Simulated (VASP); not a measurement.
Data:

```yaml
crystal:
  lattice:
    - [0.00000, 2.23733, 2.23733]
    - [2.23733, 0.00000, 2.23733]
    - [2.23733, 2.23733, 0.00000]
  atoms:
    - { symbol: Zr, position: [0.00000, 0.00000, 0.00000] }
    - { symbol: N, position: [0.50000, 0.50000, 0.50000] }
```

These are PBE GGA with D4 dispersion, VASP's PBE PAW potentials (set 64) (plane waves; VASP) values and carry that method's errors. Settings: 520 eV cut-off, 14×14×14 Γ-centred mesh, first-order Methfessel-Paxton smearing of 0.10 eV, potentials Zr_sv N.

### Question
Give the stress tensor in GPa (positive for a compressed cell).

### Answer

```
18.29   0.00   0.00
 0.00  18.29   0.00
 0.00   0.00  18.29
```
The pressure is its mean diagonal, 18.29 GPa.

The compound is ZrN in the rock salt structure. This cell is one point of a volume scan, at 0.94 of the reference volume. The electron count is odd and the run is not spin-polarised, which forces a metal.
